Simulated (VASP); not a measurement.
A VASP calculation is set up with these files.

### KPOINTS
```
Automatic mesh
0
Gamma
8 8 8
0 0 0
```

**POSCAR**
```
BeS
1.0
  0.0182930496   2.4390732849   2.4390732849
  2.4573663345   0.0000000000   2.4573663345
  2.4390732849   2.4390732849   0.0182930496
Be S
1 1
Cart
  2.4573663345   0.0000000000   2.4573663345
  1.2286831673   1.2195366425   1.2286831673
```

**INCAR**
```
SYSTEM = BeS
PREC = Accurate
ENCUT = 480
EDIFF = 1E-7
NELM = 100
ALGO = Normal
LREAL = .FALSE.
LASPH = .TRUE.
ISMEAR = 0
SIGMA = 0.05
GGA = PE
LWAVE = .FALSE.
LCHARG = .FALSE.
ISIF = 2
```

POTCAR, in this order: Be S (PBE.64 set). Program: vasp_std.

### Question
Translate this PBE calculation to Quantum ESPRESSO's pw.x.

### Answer
One equivalent input (not run):
```
&CONTROL
  calculation = 'scf'
  pseudo_dir = './pseudo'
  outdir = './out'
  tprnfor = .true.
  tstress = .true.
/
&SYSTEM
  ibrav = 0
  nat = 2
  ntyp = 2
  ecutwfc = 88
  occupations = 'smearing'
  smearing = 'gaussian'
  degauss = 0.003675
  input_dft = 'pbe'
/
&ELECTRONS
  conv_thr = 7.3e-09
  electron_maxstep = 100
/
ATOMIC_SPECIES
  Be 9.012 Be.upf
  S 32.060 S.upf
CELL_PARAMETERS angstrom
     0.0182930    2.4390733    2.4390733
     2.4573663    0.0000000    2.4573663
     2.4390733    2.4390733    0.0182930
ATOMIC_POSITIONS crystal
  Be   0.0000000  1.0000000  0.0000000
  S    0.2500000  0.2500000  0.2500000
K_POINTS automatic
  8 8 8 0 0 0
```
What does not carry over: the potentials are each code's own (VASP's PAW set, PseudoDojo norm-conserving files in pw.x), so ENCUT and ecutwfc are chosen apart and not converted; conv_thr bounds pw.x's estimated SCF error, while EDIFF bounds the energy change between steps.

The compound is BeS in the zinc blende structure. This cell was strained or had an atom moved on purpose.
